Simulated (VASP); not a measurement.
# ZnNH₂Br: training a force field on the fly along a reaction coordinate

ZnNH₂Br, molecule in box, 5 atoms in the cell. PBE, machine-learned force field trained on the fly; PAW potentials N, Zn, Br, H (PBE set).

## Input

INCAR.step1:
```
ALGO     = Fast           # electronic algorithm
ANDERSEN_PROB= 0.1          
EDIFF    = 1E-5           # SCF threshold, eV
ENCUT    = 400            # plane-wave cutoff, eV
IBRION   = 0              # ionic algorithm
INCREM   = 0.0          
ISIF     = 2              # what is computed and relaxed
ISMEAR   = 0              # smearing method
ISYM     = 0            
LCHARG   = F              # write CHGCAR
LREAL    = F              # projectors in reciprocal space
LWAVE    = F              # write WAVECAR
MDALGO   = 1            
ML_CTIFOR= 1E-6         
ML_ICRITERIA= 0            
ML_LMLFF = T            
ML_MODE  = train        
ML_NMDINT= 1            
ML_WTSIF = 1E-10        
NELM     = 100            # most SCF steps
NELMIN   = 4            
NSW      = 160            # ionic steps
POTIM    = 0.7            # step
PREC     = Normal         # precision mode
RANDOM_SEED= 224121 0 0   
SIGMA    = 0.05           # smearing width, eV
TEBEG    = 300           
```

INCAR.step2, as INCAR.step1 but for:
```
- INCREM = 0.0
- ML_CTIFOR = 1E-6
- ML_ICRITERIA = 0
- ML_NMDINT = 1
- NSW = 160
- RANDOM_SEED = 224121 0 0
- TEBEG = 300
+ INCREM = -0.00028134215
+ ML_CTIFOR = 0.02
+ ML_NMDINT = 2
+ NSW = 4000
+ RANDOM_SEED = 814284 0 0
+ TEBEG = 390
```

INCAR.step3, as INCAR.step2 but for:
```
- INCREM = -0.00028134215
- RANDOM_SEED = 814284 0 0
+ INCREM = 0.00028134215
+ RANDOM_SEED = 513291 0 0
```

INCAR.step4:
```
ALGO     = Fast           # electronic algorithm
EDIFF    = 1E-5           # SCF threshold, eV
ENCUT    = 400            # plane-wave cutoff, eV
ISMEAR   = 0              # smearing method
ISYM     = 0            
LCHARG   = F              # write CHGCAR
LREAL    = F              # projectors in reciprocal space
LWAVE    = F              # write WAVECAR
ML_LMLFF = T            
ML_MODE  = refit        
ML_WTSIF = 1E-10        
NELM     = 100            # most SCF steps
NELMIN   = 4            
PREC     = Normal         # precision mode
SIGMA    = 0.05           # smearing width, eV
```

INCAR.step5:
```
ANDERSEN_PROB= 0.014        
ENCUT    = 400            # plane-wave cutoff, eV
IBRION   = 0              # ionic algorithm
INCREM   = -0.00031260239
ISIF     = 2              # what is computed and relaxed
ISMEAR   = 0              # smearing method
ISYM     = 0            
LBLUEOUT = T            
LCHARG   = F              # write CHGCAR
LWAVE    = F              # write WAVECAR
MDALGO   = 1            
ML_LMLFF = T            
ML_MODE  = run          
ML_OUTBLOCK= 10           
NSW      = 3600           # ionic steps
NWRITE   = 0            
POTIM    = 0.7            # step
PREC     = Normal         # precision mode
RANDOM_SEED= 210099 0 0   
SIGMA    = 0.05           # smearing width, eV
TEBEG    = 300           
```

INCAR.step6:
```
ENCUT    = 400            # plane-wave cutoff, eV
IBRION   = -1             # ionic algorithm
ISMEAR   = 0              # smearing method
ISYM     = 0            
LCHARG   = F              # write CHGCAR
LWAVE    = F              # write WAVECAR
ML_LMLFF = T            
ML_MODE  = run          
NSW      = 0              # ionic steps
NWRITE   = 2            
PREC     = Normal         # precision mode
SIGMA    = 0.05           # smearing width, eV
```

INCAR.step7:
```
ALGO     = Fast           # electronic algorithm
EDIFF    = 1E-5           # SCF threshold, eV
ENCUT    = 400            # plane-wave cutoff, eV
ISMEAR   = 0              # smearing method
ISYM     = 0            
LCHARG   = F              # write CHGCAR
LREAL    = F              # projectors in reciprocal space
LWAVE    = F              # write WAVECAR
NELM     = 100            # most SCF steps
NELMIN   = 4            
PREC     = Normal         # precision mode
SIGMA    = 0.05           # smearing width, eV
```

KPOINTS:
```
k-points
0
Gamma
  1 1 1
```

ICONST:
```
T 2 4 5 1 0
```

POSCAR.step1:
```
ZnH2BrN
1.0
    9.5000000000      0.0000000000      0.0000000000
    0.0000000000      9.5000000000      0.0000000000
    0.0000000000      0.0000000000      9.5000000000
N Zn Br H
1 1 1 2
Direct
    0.4034105200      0.6188842100      0.4585842000
    0.5136421000      0.4816842100      0.5331000000
    0.6640947300      0.3224315800      0.6176263200
    0.3359052700      0.5878315800      0.3823736800
    0.3487684300      0.6775684200      0.5285631500
```

POSCAR.step6:
```
ZnH2BrN
   1.00000000000000
     9.5000000000000000    0.0000000000000000    0.0000000000000000
     0.0000000000000000    9.5000000000000000    0.0000000000000000
     0.0000000000000000    0.0000000000000000    9.5000000000000000
  N               Zn              Br              H
     1     1     1     2
Direct
  0.4249772400    0.5554849800    0.3711222400
  0.5091836700    0.4595674000    0.5140268700
  0.6631618600    0.3533614900    0.6514019200
  0.3933320400    0.4934269500    0.2895981900
  0.3554627000    0.6344204300    0.3942796300
```

POSCAR.step8:
```
ZnH2BrN
   1.00000000000000
     9.5000000000000000    0.0000000000000000    0.0000000000000000
     0.0000000000000000    9.5000000000000000    0.0000000000000000
     0.0000000000000000    0.0000000000000000    9.5000000000000000
  N               Zn              Br              H
     1     1     1     2
Direct
  0.5053495400    0.5670731700    0.3379931200
  0.5456155600    0.4741046900    0.4942682500
  0.6162032500    0.3384435500    0.6746083600
  0.4550325400    0.5372681500    0.2465477400
  0.5383694500    0.6697424300    0.3388992300
```

Commands (each step's output is kept before the next begins):
```
cat potpaw_PBE.64/N/POTCAR potpaw_PBE.64/Zn/POTCAR potpaw_PBE.64/Br/POTCAR potpaw_PBE.64/H/POTCAR > POTCAR
cp INCAR.step1 INCAR
cp POSCAR.step1 POSCAR
mpirun -np 4 vasp_gam > vasp.out
cp ML_ABN ../ML_AB
cp CONTCAR POSCAR
cp ../ML_AB ML_AB
cp INCAR.step2 INCAR
mpirun -np 4 vasp_gam > vasp.out
cp ML_ABN ../ML_AB
cp CONTCAR POSCAR
cp ../ML_AB ML_AB
cp INCAR.step3 INCAR
mpirun -np 4 vasp_gam > vasp.out
cp ML_ABN ../ML_AB
cp ML_FFN ../ML_FF.bayes
cp CONTCAR POSCAR
cp ../ML_AB ML_AB
cp INCAR.step4 INCAR
mpirun -np 4 vasp_gam > vasp.out
cp ML_FFN ../ML_FF
cp ../ML_FF ML_FF
cp INCAR.step5 INCAR
mpirun -np 4 vasp_gam > vasp.out
cp XDATCAR ../XDATCAR.path
# POSCAR: frame 29 of ../XDATCAR.path
cp INCAR.step6 INCAR
cp POSCAR.step6 POSCAR
mpirun -np 4 vasp_gam > vasp.out
rm ML_AB
# POSCAR: frame 29 of ../XDATCAR.path
cp INCAR.step7 INCAR
mpirun -np 4 vasp_gam > vasp.out
# POSCAR: frame 180 of ../XDATCAR.path
cp INCAR.step6 INCAR
cp POSCAR.step8 POSCAR
mpirun -np 4 vasp_gam > vasp.out
# POSCAR: frame 180 of ../XDATCAR.path
cp INCAR.step7 INCAR
mpirun -np 4 vasp_gam > vasp.out
```

## Result

- Force error of the fit (eV/Å): 0.004
- Energy error of the fit (eV/atom): 0.0001
- DFT steps: 554

The training runs are MD at 300 to 390 K, 5.7 ps in all.

Reaction coordinate: the dihedral angle of the four atoms in ICONST, zero where N1 lies in the plane of the others.

Between a frame near the start and one halfway, the force field gives 0.080 eV and DFT 0.080 eV.

ICONST:
```
T 2 4 5 1 0
```

ML_LOGFILE.step1:
```
# STATUS This line describes the overall status of each step.
# STATUS
# STATUS nstep ..... MD time step or input structure counter
# STATUS state ..... One-word description of step action
# STATUS             - "accurate"  (1) : Errors are low, force field is used
# STATUS             - "threshold" (2) : Errors exceeded threshold, structure is sampled from ab initio
# STATUS             - "learning"  (3) : Stored configurations are used for training force field
# STATUS             - "critical"  (4) : Errors are high, ab initio sampling and learning is enforced
# STATUS             - "predict"   (5) : Force field is used in prediction mode only, no error checking
# STATUS             - "predfast"  (6) : Prediction mode only, no error checking, no error estimates
# STATUS             - "interval"  (7) : Errors exceeded threshold, but too close to last sampling (ML_NMDINT)
# STATUS is ........ Integer representation of above one-word description (integer in parenthesis)
# STATUS doabin .... Perform ab initio calculation (T/F)
# STATUS iff ....... Force field available (T/F, False after startup hints to possible convergence problems)
[... 34 lines left out ...]
BEEF                  157   8.71236724E-06   6.79882598E-03   3.05823726E-03   1.00000000E-06   2.73486257E-02   1.50729000E-02
BEEF                  158   7.67905483E-06   5.76059557E-03   2.57386619E-03   1.00000000E-06   2.43499796E-02   1.31763917E-02
BEEF                  159   7.01977810E-06   4.69109000E-03   2.13627460E-03   1.00000000E-06   2.28024026E-02   1.21026493E-02
BEEF                  160   6.07752753E-06   3.95824358E-03   1.80672987E-03   1.00000000E-06   2.17118827E-02   1.15072565E-02
ERR                   157   1.38537889E-04   1.26058345E-02   9.82772389E-01
ERR                   158   1.40630414E-04   1.22487694E-02   9.82289432E-01
ERR                   159   1.34771043E-04   1.23986381E-02   9.81905990E-01
ERR                   160   1.35002402E-04   1.24982738E-02   9.80633881E-01
```

ML_LOGFILE.step2:
```
# STATUS This line describes the overall status of each step.
# STATUS
# STATUS nstep ..... MD time step or input structure counter
# STATUS state ..... One-word description of step action
# STATUS             - "accurate"  (1) : Errors are low, force field is used
# STATUS             - "threshold" (2) : Errors exceeded threshold, structure is sampled from ab initio
# STATUS             - "learning"  (3) : Stored configurations are used for training force field
# STATUS             - "critical"  (4) : Errors are high, ab initio sampling and learning is enforced
# STATUS             - "predict"   (5) : Force field is used in prediction mode only, no error checking
# STATUS             - "predfast"  (6) : Prediction mode only, no error checking, no error estimates
# STATUS             - "interval"  (7) : Errors exceeded threshold, but too close to last sampling (ML_NMDINT)
# STATUS is ........ Integer representation of above one-word description (integer in parenthesis)
# STATUS doabin .... Perform ab initio calculation (T/F)
# STATUS iff ....... Force field available (T/F, False after startup hints to possible convergence problems)
[... 34 lines left out ...]
BEEF                 3997   1.64834007E-05   4.91143216E-03   2.48650767E-03   5.89796021E-03   3.33322230E-02   1.50141290E-02
BEEF                 3998   1.64274583E-05   4.86457849E-03   2.50528288E-03   5.89796021E-03   3.35714191E-02   1.51332446E-02
BEEF                 3999   1.64333879E-05   4.92383970E-03   2.55982573E-03   5.89796021E-03   3.39081222E-02   1.53243284E-02
BEEF                 4000   1.38821225E-05   4.57346602E-03   2.32524101E-03   5.88641949E-03   3.19738823E-02   1.43287826E-02
ERR                  3965   1.98919282E-04   1.26673139E-02   9.95114043E-01
ERR                  3979   1.94185691E-04   1.27645496E-02   9.96043917E-01
ERR                  3984   1.94492094E-04   1.27548231E-02   9.95904667E-01
ERR                  4000   1.94853889E-04   1.28196483E-02   9.95223883E-01
```

ML_LOGFILE.step3:
```
# STATUS This line describes the overall status of each step.
# STATUS
# STATUS nstep ..... MD time step or input structure counter
# STATUS state ..... One-word description of step action
# STATUS             - "accurate"  (1) : Errors are low, force field is used
# STATUS             - "threshold" (2) : Errors exceeded threshold, structure is sampled from ab initio
# STATUS             - "learning"  (3) : Stored configurations are used for training force field
# STATUS             - "critical"  (4) : Errors are high, ab initio sampling and learning is enforced
# STATUS             - "predict"   (5) : Force field is used in prediction mode only, no error checking
# STATUS             - "predfast"  (6) : Prediction mode only, no error checking, no error estimates
# STATUS             - "interval"  (7) : Errors exceeded threshold, but too close to last sampling (ML_NMDINT)
# STATUS is ........ Integer representation of above one-word description (integer in parenthesis)
# STATUS doabin .... Perform ab initio calculation (T/F)
# STATUS iff ....... Force field available (T/F, False after startup hints to possible convergence problems)
[... 28 lines left out ...]
STATUS               3999  accurate  1      F      T      3999      3999
STATUS               4000  accurate  1      F      T      4000      4000
SPRSC                   0       553       553 N         97        96 Zn       110       109 Br        83        82 H        168       166
BEEF                 3997   1.11972806E-05   3.46345563E-03   1.70502167E-03   2.00000000E-02   1.84642615E-02   1.16261149E-02
BEEF                 3998   1.11884463E-05   3.34638562E-03   1.67945922E-03   2.00000000E-02   1.84449553E-02   1.15972844E-02
BEEF                 3999   1.08216518E-05   2.92593996E-03   1.52140559E-03   2.00000000E-02   1.81162164E-02   1.12924987E-02
BEEF                 4000   1.03734853E-05   2.66143510E-03   1.34751631E-03   2.00000000E-02   1.76701185E-02   1.09160493E-02
ERR                     0   1.94463266E-04   1.28697379E-02   9.96015394E-01
```

ML_LOGFILE.step4:
```
# STATUS This line describes the overall status of each step.
# STATUS
# STATUS nstep ..... MD time step or input structure counter
# STATUS state ..... One-word description of step action
# STATUS             - "accurate"  (1) : Errors are low, force field is used
# STATUS             - "threshold" (2) : Errors exceeded threshold, structure is sampled from ab initio
# STATUS             - "learning"  (3) : Stored configurations are used for training force field
# STATUS             - "critical"  (4) : Errors are high, ab initio sampling and learning is enforced
# STATUS             - "predict"   (5) : Force field is used in prediction mode only, no error checking
# STATUS             - "predfast"  (6) : Prediction mode only, no error checking, no error estimates
# STATUS             - "interval"  (7) : Errors exceeded threshold, but too close to last sampling (ML_NMDINT)
# STATUS is ........ Integer representation of above one-word description (integer in parenthesis)
# STATUS doabin .... Perform ab initio calculation (T/F)
# STATUS iff ....... Force field available (T/F, False after startup hints to possible convergence problems)
[... 20 lines left out ...]
# BEEF bee_ave_stress ... Bayesian error estimate of stresses (average) (kB)
# BEEF              nstep       bee_energy    bee_max_force    bee_ave_force        threshold   bee_max_stress   bee_ave_stress
# BEEF                  2                3                4                5                6                7                8
# SPRSC This line shows the results of sparsification regarding the number
# SPRSC of reference structures and local reference configurations.
# SPRSC
STATUS                  0  learning  3      T      F         0         0
STATUS                  1  accurate  1      F      T         1         1
SPRSC                   0       553       553 N         96        96 Zn       109       109 Br        82        82 H        166       166
ERR                     0   8.55873876E-05   4.44797571E-03   1.00200353E+00
```

Limits: the nuclei move classically.

VASP 6.6.1 took 1314 s on 4 cores (Intel Xeon Platinum 8488C (Sapphire Rapids)), a shared host.
